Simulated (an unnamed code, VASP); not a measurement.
**Cross-check of InSbSe (antimonene under In2Se2, AB) between VASP and the unnamed code**

Wanted: the spread between two codes on one cell, functional and k mesh. Of the first pair: The structure shown is the start of the unnamed-code relaxation below; VASP solves that cell, so the two are compared at the walk's first step.

Program: the unnamed code. Level of theory: plane waves, with VASP 6.6.1 beside it; PBE with D3(BJ). Results are calculated unless marked as measured.

## Step 1: Starting point

The cell holds 6 atoms: 2 Sb, 2 Se and 2 In. Its edges and angles: a = 4.127 Å, b = 4.127 Å, c = 43.486 Å, α = 90.0°, β = 90.0°, γ = 120.0°. Vacuum lies along c. The height across the vacuum is the one that the program set for its solve, not the one typed.

## Step 2: unnamed code: relaxation, PBE with D3(BJ)

The unnamed code runs on its default PAW (the set named soft_2) files.

The two programs are compared at the cell with which this relaxation starts, whose forces are those of its first step.

File input.yaml:

```yaml
crystal:
  lattice:
    - [4.127, 0.0, 0.0]
    - [-2.0635, 3.5740868414, 0.0]
    - [0.0, 0.0, 27.8429094641]
  atoms:
    - { symbol: Sb, position: [0.6666666667, 0.3333333333, 0.3232420811] }
    - { symbol: Sb, position: [0.3333333333, 0.6666666667, 0.3825031293] }
    - { symbol: Se, position: [0.6666666667, 0.3333333333, 0.4920462791] }
    - { symbol: In, position: [0.3333333333, 0.6666666667, 0.5334016817] }
    - { symbol: In, position: [0.3333333333, 0.6666666667, 0.6354025162] }
    - { symbol: Se, position: [0.6666666667, 0.3333333333, 0.6767579189] }
  periodic: [true, true, false]
kpoints:
  mp_grid: { grid: [12, 12, 1] }
hamiltonian:
  xc: pbe
  dispersion: d3bj
scf:
  occupations: { method: fermi_dirac, width: 0.05 }
  convergence: { dr2_threshold: 1.0e-09 }
relax:
  f_tol: 0.004
  max_steps: 90
  cell: {}
output:
  write_potential: true
  write_density: true
  volumetric_format: npy
```

The run is started by

```
dft run input.yaml --threads 8 --pin off --max-ram 12288MiB --backend cpu --events-out ev --progress --plain --runs-dir out
```

Numbers of over 12 decimals in the logs are rounded to 6 here.

Log:

```text
Warning: crystal.periodic: the lattice vector that does not repeat stood 0.000° off the slab's normal, 27.843 Å along it as the deck builds it. The run solves the slab on a vector along the normal, 43.486 Å long, with every atom where it was (on the deck's vector they left 18.00 Å outside them, and the widest stretch free of ions among them is 3.05 Å). A fractional position that the run reports is one of the run's ce [...]
Warning: relax.cell: scf.convergence.dr2_threshold = 1e-9 eV is looser than the 1.52384413751e-10 eV advised for a relaxation that steers and ends on the stress (1e-10 eV for each atom of the cell: 6, times the square of relax.cell.stress_2d_tol = 0.05 N/m over 19.8 Å (the atoms' height at the walk's start and 5 Å past either face), 2.520e-2 GPa, over a crystal's default 0.05). What an SCF threshold leaves in a stress goes as its square root, and in the free energy as the threshold itself, and one threshold admits the most on a small cell: [figures from the program's tests cut] Set scf.convergence.dr2_threshold to 1.52384413751e-10 eV or tighter. [rest of the remark cut]
crystal.periodic: the lattice vector that does not repeat stood 0.000° off the slab's normal, 27.843 Å along it as the deck builds it. The run solves the slab on a vector along the normal, 43.486 Å long, with every atom where it was (on the deck's vector they left 18.00 Å outside them, and the widest stretch free of ions among them is 3.05 Å). A fractional position that the run reports is one of the run's cell, which [...]
Engine: dft, aarch64-unknown-linux-gnu
Pseudopotentials: kind: paw
Pseudopotential: Sb, paw, valence charge 15, recommended cutoff 420 eV (normal), Sb.paw
Pseudopotential: Se, paw, valence charge 16, recommended cutoff 420 eV (normal), Se.paw
Pseudopotential: In, paw, valence charge 13, recommended cutoff 420 eV (normal), In.paw
Functional definition: PBE
  parameter kappa = 0.804
  parameter beta = 0.066725
  exchange = pbe_x(kappa = kappa, mu = beta*pi^2/3)
  correlation = pbe_c(beta = beta)
[...]
Initial wavefunctions: pseudopotential atomic-orbital guess (no wavefunctions were taken with the density)
iter 1 solved again at ethr=4.40e-7 eV; its pass at ethr=3.10e-3 eV (dr2=3.87e-4 eV) is discarded
SCF iter   1: F=—  HF=-35106.388160 eV  |F-HF|=—  |Δ(HF+E_count)|=         —  Δρ=2.64e-5  dr2=7.41e-7  ethr=4.40e-7  ⟨swp⟩=5.2  Hψ=9199  notcnv=0
SCF iter   2: F=—  HF=-35106.388109 eV  |F-HF|=—  |Δ(HF+E_count)|=   5.03e-5  Δρ=1.26e-5  dr2=1.86e-7  ethr=8.42e-10  ⟨swp⟩=4.1  Hψ=2565  notcnv=0
SCF iter   3: F=—  HF=-35106.388110 eV  |F-HF|=—  |Δ(HF+E_count)|=   2.86e-7  Δρ=3.53e-6  dr2=5.14e-7  ethr=2.11e-10  ⟨swp⟩=3.3  Hψ=1955  notcnv=0
SCF iter   4: F=—  HF=-35106.388110 eV  |F-HF|=—  |Δ(HF+E_count)|=   5.52e-9  Δρ=2.62e-6  dr2=3.54e-7  ethr=2.11e-10  ⟨swp⟩=2.2  Hψ=1160  notcnv=0
SCF iter   5: F=—  HF=-35106.388110 eV  |F-HF|=—  |Δ(HF+E_count)|=   1.58e-8  Δρ=1.22e-6  dr2=6.26e-8  ethr=2.11e-10  ⟨swp⟩=1.4  Hψ=1026  notcnv=0
SCF iter   6: F=—  HF=-35106.388110 eV  |F-HF|=—  |Δ(HF+E_count)|=   2.52e-9  Δρ=3.46e-7  dr2=3.33e-9  ethr=7.11e-11  ⟨swp⟩=1.8  Hψ=1133  notcnv=0
SCF iter   7: F=-35106.388110 eV  HF=-35106.388110 eV  |F-HF|=1.54e-9  |Δ(HF+E_count)|=  7.64e-10  Δρ=1.54e-7  dr2=7.14e-10  ethr=1.14e-12  ⟨swp⟩=11.4  Hψ=7403  notcnv=0
SCF 8 converged in 7 iterations: F = -35106.388110 eV  dr2 = 7.14e-10
relax step   8: F+E_penalty+E_count = -35106.38810975 eV  Δ(F+E_penalty+E_count) = +1.295e-3 eV  max|allowed force component| = 4.725e-4 eV/Å  Δτ_max = 0.0000 Å  P = +0.000 N/m  Ω = 617.786 Å³  fix = [c, alpha, beta]  reactions: c +0.000 N/m  stress off target by 1.47e-4 N/m on what of the cell is left free  SCF on the basis re-selected at this cell (its energy is not comparable with the rows above)  (7 SCF iters)
basis re-selected at this cell: Δ(F+E_penalty+E_count) = +1.295e-3 eV, ΔP = +0.001 N/m vs the last step (what re-selecting the basis moved, of the pressure what is left beyond the Pulay correction that the steps carried, after the strain that the cell walked since its last selection, with what the two solves' SCF thresholds leave and, on support functions, any second-order correction that the steps lacked; it is no m [...]
WARN: The output density's exchange-correlation potential varies sharply where the density is thin. Do not read a vacuum level from v_tot or v_xc, or from such a field of the output density. On a cell that repeats whose density bears no net charge and no dipole along the vacuum's axis use v_es (v_loc + v_h of the components); under efield.dipole_correction with no amplitude use v_es + v_field, which holds any externa [...]
SCF converged after 7 iterations
Free energy (F): -35106.388110 eV
Harris-Foulkes:  -35106.388110 eV  (|F-HF|=1.54e-9)
Internal energy: -35106.388072 eV  (E = F + TS)
E sigma→0 (E₀):  -35106.388091 eV
Entropy (-TS):   -0.000038 eV (-0.006 meV/atom)
Fermi energy:    -4.418070 eV
--- Per-component energies (eV) ---
  E_band       = -2393.720425
  E_kinetic    = 1135.226380
  E_local      = -340407.108834  (includes V_loc(G=0)·N_el)
  E_nonlocal   = 267.278480
  E_hartree    = 169177.093291
  E_xc         = -914.627566
  E_vxc        = -585.525322  (∫ρ·V_xc dr)
  E_paw        = -21283.178739  (= ΣΔE_a)
  E_vpaw       = -1157.768009  (= ΣTr[D̂ρ^β])
  E_aug_tail   = -0.001156  (compensation charges beyond the density's cutoff)
  E_ewald      = 156920.598136
  E_disp       = -1.668064  (pairwise vdW)
  E_smearing   = -0.000038  (= −TS)
  E_closure    = 0.000000  (closes the sum)
  Σ components = -35106.388110   (vs F -35106.388110, Δ=0.00e0)
--- Forces (eV/Å), atoms counted from 1 ---
  atom   1  Sb     0.00000000     0.00000000     0.00000107
  atom   2  Sb     0.00000000    -0.00000000     0.00047267
  atom   3  Se     0.00000000     0.00000000    -0.00016236
  atom   4  In     0.00000000    -0.00000000    -0.00005976
  atom   5  In     0.00000000    -0.00000000    -0.00020851
  atom   6  Se     0.00000000     0.00000000    -0.00004186
  max |Σ_I F_I| component: 1.25e-6 eV/Å
--- 2D stress c σ (N/m, compression-positive) ---
        0.000147      -0.000000      -0.000000
       -0.000000       0.000147      -0.000000
       -0.000000      -0.000000       0.000000
  P = ½ c Tr σ = 0.0001 N/m
--- Band table (eV; the first three rows and the last of 19) ---
  k-point 0: bands = ["-52.6667", "-52.6667", "-52.6440", "-52.6440", "-52.6356", "-52.5694", "-52.5694", "-52.5358", "-52.5358", "-52.5235", "-33.4484", "-33.4484", "-33.3694", "-33.3694", "-33.3332", "-33.2541", "-33.2541", "-33.2194", "-33.1713", "-33.1713", "-19.9646", "-19.7831", "-19.7831", "-19.7072", "-19.7072", "-19.6811", "-19.6811", "-19.5169", "-19.5169", "-19.4870", "-18.4936", "-18.3151", "-16.3148", "-11.5332", "-11.0907", "-8.9692", "-6.5162", "-6.5162", "-6.3770", "-6.3770", "-6.3686", "-5.2875", "-4.7361", "-4.7361", "-4.1372", "-3.2157", "-2.6390", "-1.9711", "-1.9711", "-0.9628", "-0.9628", "-0.4837", "-0.3194"]
  k-point 1: bands = ["-52.6666", "-52.6666", "-52.6440", "-52.6440", "-52.6356", "-52.5694", "-52.5693", "-52.5358", "-52.5358", "-52.5235", "-33.4479", "-33.4447", "-33.3690", "-33.3671", "-33.3320", "-33.2557", "-33.2544", "-33.2202", "-33.1757", "-33.1715", "-19.9641", "-19.8062", "-19.7820", "-19.7249", "-19.7037", "-19.6908", "-19.6769", "-19.5363", "-19.5174", "-19.4606", "-18.4253", "-18.2504", "-16.2374", "-11.4978", "-11.0773", "-8.9976", "-6.9934", "-6.7790", "-6.5995", "-6.4542", "-6.2337", "-5.5012", "-5.1176", "-4.9168", "-3.8209", "-2.8246", "-2.4342", "-1.9081", "-1.8025", "-1.3275", "-0.8941", "-0.3871", "-0.2753"]
  k-point 2: bands = ["-52.6666", "-52.6666", "-52.6440", "-52.6440", "-52.6356", "-52.5694", "-52.5693", "-52.5358", "-52.5358", "-52.5235", "-33.4463", "-33.4337", "-33.3681", "-33.3605", "-33.3282", "-33.2602", "-33.2554", "-33.2227", "-33.1885", "-33.1721", "-19.9662", "-19.8580", "-19.7825", "-19.7799", "-19.6994", "-19.6934", "-19.6651", "-19.5535", "-19.5189", "-19.4272", "-18.2406", "-18.0739", "-16.0076", "-11.4223", "-11.0633", "-9.1559", "-7.7102", "-7.4329", "-6.8123", "-6.6677", "-6.6512", "-6.0320", "-5.3149", "-5.0953", "-3.4647", "-2.9140", "-2.4674", "-1.6331", "-1.4919", "-1.1994", "-0.7554", "-0.6220", "-0.1165"]
  k-point 18: bands = ["-52.6665", "-52.6665", "-52.6441", "-52.6441", "-52.6354", "-52.5692", "-52.5692", "-52.5359", "-52.5358", "-52.5234", "-33.4392", "-33.3467", "-33.3416", "-33.3298", "-33.3164", "-33.2959", "-33.2773", "-33.2561", "-33.2415", "-33.1790", "-20.0708", "-19.9684", "-19.9078", "-19.8010", "-19.6936", "-19.6665", "-19.6310", "-19.5496", "-19.5483", "-19.3545", "-17.2684", "-17.1396", "-13.4007", "-13.3551", "-11.3304", "-10.5480", "-9.0582", "-8.7365", "-8.4261", "-7.8824", "-7.3362", "-7.2658", "-6.5593", "-6.5262", "-3.7658", "-3.1380", "-2.9108", "-2.0805", "-1.2305", "-0.8853", "-0.8611", "0.3516", "1.5941"]
  the weakly bound empty levels are not read free of the cell's end (no_gap_told)
--- Relaxed structure (7 steps of the walk, 5 accepted, 1 SCFs on fresh bases) ---
  F+E_penalty+E_count = -35106.38810975 eV   max|allowed force component| = 4.725e-4 eV/Å   (the final SCF, on the basis selected at the relaxed cell)
  cell:  # Å, volume = 617.7861 Å³
    - [4.050232, 0.0, 0]
    - [-2.025116, 3.507604, 0]
    - [0, 0, 43.485819]
  atoms:
    - { symbol: Sb, position: [0.666667, 0.333333, 0.205324] }
    - { symbol: Sb, position: [0.333333, 0.666667, 0.243365] }
    - { symbol: Se, position: [0.666667, 0.333333, 0.313174] }
    - { symbol: In, position: [0.333333, 0.666667, 0.342834] }
    - { symbol: In, position: [0.333333, 0.666667, 0.407221] }
    - { symbol: Se, position: [0.666667, 0.333333, 0.436668] }
```

Run time: 71 s. Hardware: 8 threads of Arm Neoverse V2, shared host; peak memory 1.9 GiB.

## Step 3: VASP: single point, PBE with D3(BJ), start cell, pair 1

The same cell, functional, mesh and smearing now go to VASP, with its own data sets.

Lines of VASP's logs that name or quote its potential files are left out.

File INCAR:

```
SYSTEM = InSbSe
PREC = Accurate
ENCUT = 400
EDIFF = 1E-06
NELM = 120
ISMEAR = -1
SIGMA = 0.05
LREAL = .FALSE.
ALGO = Normal
GGA = PE
IVDW = 12
NBANDS = 30
LORBIT = 11
LWAVE = .FALSE.
LCHARG = .FALSE.
ISIF = 2
LDIPOL = .TRUE.
IDIPOL = 3
DIPOL = 0.5 0.5 0.325
LVHAR = .TRUE.
LASPH = .TRUE.
GGA_COMPAT = .FALSE.
EFERMI = MIDGAP
NELMDL = -8
KPAR = 2
```

File POSCAR:

```
InSbSe
1.0
    4.1270000000      0.0000000000      0.0000000000
   -2.0635000000      3.5740870000      0.0000000000
    0.0000000000      0.0000000000     43.4858190000
Sb Se In
2 2 2
Direct
    0.6666666200      0.3333332401      0.2069640220
    0.3333333800      0.6666667599      0.2449074260
    0.6666666200      0.3333332401      0.3150452335
    0.6666666200      0.3333332401      0.4333115814
    0.3333333800      0.6666667599      0.3415240955
    0.3333333800      0.6666667599      0.4068327424
```

File KPOINTS:

```
Automatic mesh
0
Gamma
12 12 1
0 0 0
```

The projector-augmented-wave data sets are Sb, Se and In_d (PBE family, release 64).

The run is started by

```
mpirun -np 2 vasp_std
```

Log:

```text
[banner, memory and clock lines left out]
running    2 mpi-ranks, on    1 nodes
 distrk:  each k-point on    1 cores,    2 groups
 distr:  one band on    1 cores,    1 groups

 POSCAR found type information on POSCAR SbSeIn
 POSCAR found :  3 types and       6 ions
 LDA part: xc-table for (Slater+PW92), standard interpolation
 POSCAR, INCAR and KPOINTS ok, starting setup
 FFT: planning ... GRIDC
 FFT: planning ... GRID_SOFT
 FFT: planning ... GRID
 WAVECAR not read
 entering main loop
       N       E                     dE             d eps       ncg     rms          rms(c)
DAV:   1     0.323543899422E+03    0.32354E+03   -0.15750E+04  1420   0.980E+02
DAV:   2     0.128717008511E+02   -0.31067E+03   -0.30499E+03  1530   0.263E+02
DAV:   3    -0.210388868546E+02   -0.33911E+02   -0.33575E+02  1386   0.106E+02
DAV:   4    -0.227005206629E+02   -0.16616E+01   -0.16546E+01  1462   0.282E+01
DAV:   5    -0.227486715247E+02   -0.48151E-01   -0.48136E-01  1520   0.448E+00
DAV:   6    -0.227509144528E+02   -0.22429E-02   -0.22428E-02  1816   0.860E-01
DAV:   7    -0.227509438289E+02   -0.29376E-04   -0.29376E-04  1614   0.932E-02
DAV:   8    -0.227509449643E+02   -0.11354E-05   -0.11352E-05  1604   0.184E-02    0.705E+00
DAV:   9    -0.222720710593E+02    0.47887E+00   -0.97175E-01  1582   0.135E+01    0.441E+00
DAV:  10    -0.222531823140E+02    0.18889E-01   -0.68638E-01  1722   0.540E+00    0.101E+00
DAV:  11    -0.222421109002E+02    0.11071E-01   -0.67210E-02  1722   0.282E+00    0.728E-01
DAV:  12    -0.222427375681E+02   -0.62667E-03   -0.13798E-02  1532   0.633E-01    0.243E-01
DAV:  13    -0.222430239026E+02   -0.28633E-03   -0.12271E-03  1688   0.364E-01    0.821E-02
DAV:  14    -0.222431547650E+02   -0.13086E-03   -0.30923E-04  1346   0.117E-01    0.367E-02
[...]
DAV:  21    -0.222434951107E+02   -0.40331E-04   -0.20351E-06   906   0.647E-03    0.963E-04
DAV:  22    -0.222435066240E+02   -0.11513E-04   -0.33646E-07   940   0.658E-03    0.102E-03
DAV:  23    -0.222435137673E+02   -0.71433E-05   -0.89106E-08   768   0.190E-03    0.746E-04
DAV:  24    -0.222435218295E+02   -0.80622E-05   -0.10596E-07   836   0.138E-03    0.298E-04
DAV:  25    -0.222435262348E+02   -0.44053E-05   -0.69736E-08   774   0.110E-03    0.276E-04
DAV:  26    -0.222435276075E+02   -0.13727E-05   -0.20899E-08   696   0.101E-03    0.138E-04
DAV:  27    -0.222435287683E+02   -0.11608E-05   -0.27975E-08   738   0.559E-04    0.104E-04
DAV:  28    -0.222435291513E+02   -0.38295E-06   -0.75984E-09   630   0.471E-04
   1 F= -.23867810E+02 E0= -.23867776E+02  d E =-.675886E-04
```

OUTCAR, selected parts (step 3):

```text
ion  position               nearest neighbor table
   1  0.667  0.333  0.207-   2 2.90   2 2.90   2 2.90
   2  0.333  0.667  0.245-   1 2.90   1 2.90   1 2.90
   3  0.667  0.333  0.315-   5 2.65   5 2.65   5 2.65
   4  0.667  0.333  0.433-   6 2.65   6 2.65   6 2.65
   5  0.333  0.667  0.342-   3 2.65   3 2.65   3 2.65   6 2.84
   6  0.333  0.667  0.407-   4 2.65   4 2.65   4 2.65   5 2.84

  LATTYP: Found a hexagonal cell.
 ALAT       =     4.1270000000
 C/A-ratio  =    10.5369079234

 Subroutine GETGRP returns: Found  6 space group operations
 (whereof  6 operations were pure point group operations)

The static configuration has the point symmetry C_3v.

 Found     19 irreducible k-points:

   k-points           NKPTS =     19   k-points in BZ     NKDIM =     19   number of bands    NBANDS=     30

   dimension x,y,z NGX =    28 NGY =   28 NGZ =  288
   dimension x,y,z NGXF=    56 NGYF=   56 NGZF=  576

   ENCUT  =  400.0 eV  29.40 Ry    5.42 a.u.   6.73  6.73 70.91*2*pi/ulx,y,z

   NELECT =      48.0000    total number of electrons

 k-points in reciprocal lattice and weights: Automatic mesh
   0.00000000  0.00000000  0.00000000       0.007
   0.08333333  0.00000000  0.00000000       0.042
   0.16666667  0.00000000  0.00000000       0.042
   0.25000000  0.00000000  0.00000000       0.042
   0.33333333  0.00000000  0.00000000       0.042
   0.41666667 -0.00000000  0.00000000       0.042
   0.50000000  0.00000000  0.00000000       0.021
   0.08333333  0.08333333  0.00000000       0.042
   0.16666667  0.08333333  0.00000000       0.083
[...]
0.33333333  0.25000000  0.00000000       0.083
   0.33333333  0.33333333  0.00000000       0.014

 dipolmoment           0.000000      0.000000      0.019225 electrons x Angstroem

 average (electrostatic) potential at core
       1 -94.4276       2 -94.4636       3 -60.6326       4 -60.4912       5-103.6465
       6-103.5864

 E-fermi :  -1.8311

 k-point     1 :       0.0000    0.0000    0.0000
  band No.  band energies     occupation
    ...
     20      -3.8096      2.00000
     21      -3.4323      2.00000
     22      -2.4412      1.99999
     23      -2.1729      1.99785
     24      -2.1729      1.99785
     25      -1.5787      0.01275
     26      -0.6687      0.00000
     27      -0.2328      0.00000
     28       0.5730      0.00000
     29       0.5730      0.00000
    ...

 k-point     2 :       0.0833    0.0000    0.0000
  band No.  band energies     occupation
    ...
     20      -3.8865      2.00000
     21      -3.2745      2.00000
     22      -2.8587      2.00000
     23      -2.3387      1.99992
     24      -2.2705      1.99969
     25      -1.2587      0.00002
     26      -0.3297      0.00000
     27       0.0460      0.00000
     28       0.5698      0.00000
     29       0.7328      0.00000
    ...

 k-point     3 :       0.1667    0.0000    0.0000
  band No.  band energies     occupation
    ...
     20      -4.0827      2.00000
     21      -3.9246      2.00000
     22      -3.0109      2.00000
     23      -2.7077      2.00000
     24      -2.2762      1.99973
     25      -0.8449      0.00000
     26      -0.3127      0.00000
     27       0.0839      0.00000
     28       1.0400      0.00000
     29       1.0416      0.00000
    ...

 Edisp (eV)   -1.62428

  Total      -0.41553    -0.41553     0.43899     0.00000     0.00000    -0.00000
  in kB      -1.03793    -1.03793     1.09651     0.00000     0.00000    -0.00000
  external pressure =       -0.33 kB  Pullay stress =        0.00 kB

  energy-cutoff  :      400.00
  volume of cell :      641.43
      direct lattice vectors                 reciprocal lattice vectors
     4.127000000  0.000000000  0.000000000     0.242306760  0.139895867  0.000000000
    -2.063500000  3.574087000  0.000000000     0.000000000  0.279791734  0.000000000
     0.000000000  0.000000000 43.485819000     0.000000000  0.000000000  0.022996002

 POSITION                                       TOTAL-FORCE (eV/Angst)
 -----------------------------------------------------------------------------------
      2.06350      1.19136      9.00000        -0.000000     -0.000000      0.147399
      0.00000      2.38272     10.65000         0.000000     -0.000000     -0.133753
      2.06350      1.19136     13.70000        -0.000000     -0.000000     -0.553716
      2.06350      1.19136     18.84291         0.000000     -0.000000      0.483883
      0.00000      2.38272     14.85146         0.000000     -0.000000      0.683447
      0.00000      2.38272     17.69145         0.000000      0.000000     -0.627260
 -----------------------------------------------------------------------------------
    total drift:                               -0.000000     -0.000062      0.000403

  FREE ENERGIE OF THE ION-ELECTRON SYSTEM (eV)
  ---------------------------------------------------
  free  energy   TOTEN  =       -23.8678102768 eV

  energy  without entropy=      -23.8677426881  energy(sigma->0) =      -23.86777648

 vacuum level on the upper side and lower side of the slab         2.895         2.659

 total charge
# of ion       s       p       d       tot
------------------------------------------
    1        1.212   1.159   0.025   2.397
    2        1.217   1.151   0.027   2.395
    3        1.472   2.344   0.023   3.838
    4        1.467   2.349   0.020   3.836
    5        0.868   0.646   9.884  11.398
    6        0.862   0.647   9.884  11.394
--------------------------------------------------
tot          7.099   8.296  19.863  35.257

[... 3 further parts left out ...]
```

(Part 1 of 2 ends here.)

[Lines on the potential files, build, host, timing and source positions are cut from VASP's logs without a mark.]

[Logs are printed without paths, hosts, clocks, repeated set-up lines and the standing remarks that a program may print on its own settings, such as how far it seeks lower states.]

[Hosts, paths, dates, database ids (printed as entryN), source tags and the programs' standing remarks are cut or masked in the printed files.]

[VASP runs that did not converge can be left out without a line of their own.]
